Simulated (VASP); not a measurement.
```
SnSe2
1.0
    1.90129    -3.28331     0.00000
    1.90129     3.28331     0.00000
    0.00000     0.00000     6.31069
Sn Se
1 2
Direct
  0.00000   0.00000   0.00000
  0.33333   0.66667   0.25000
  0.68830   0.35497   0.75000
```

The base run (VASP): PBE GGA, plane waves, VASP's PBE PAW potentials (set 64). Settings: 400 eV cut-off, 6×6×3 Γ-centred mesh, Gaussian smearing of 0.050 eV, potentials Sn_d Se.

One setting is varied; ΔE counts from the base run. The base run took about 30 core-seconds. The timings are rough (shared machines, no repeats); factors under 2 mean little.

Pressures at a finite cut-off, here 400 eV, hold a Pulay part, which wasn't tested here.

| setting | cost over the base run | electronic steps | ΔE (meV/atom) | pressure (GPa) |
|---|---|---|---|---|
| KPOINTS 2×2×1 Monkhorst-Pack mesh | about 1/6 | 14 | -184.1 | 2.20 |
| KPOINTS 3×3×2 Monkhorst-Pack mesh | about 1/4 | 12 | 140.9 | 5.32 |
| KPOINTS 5×5×2 Monkhorst-Pack mesh | within a factor of 2 | 12 | 7.8 | 4.03 |
| base run | reference | 12 | 0.0 | 3.93 |
| KPOINTS 7×7×4 Monkhorst-Pack mesh | within a factor of 2 | 12 | -4.3 | 3.88 |

Left out are runs that failed, have no time on record or changed the cell.

The compound is SnSe2 in the 1T layered structure. The cell was not relaxed at this level, it is distorted from the ideal structure.
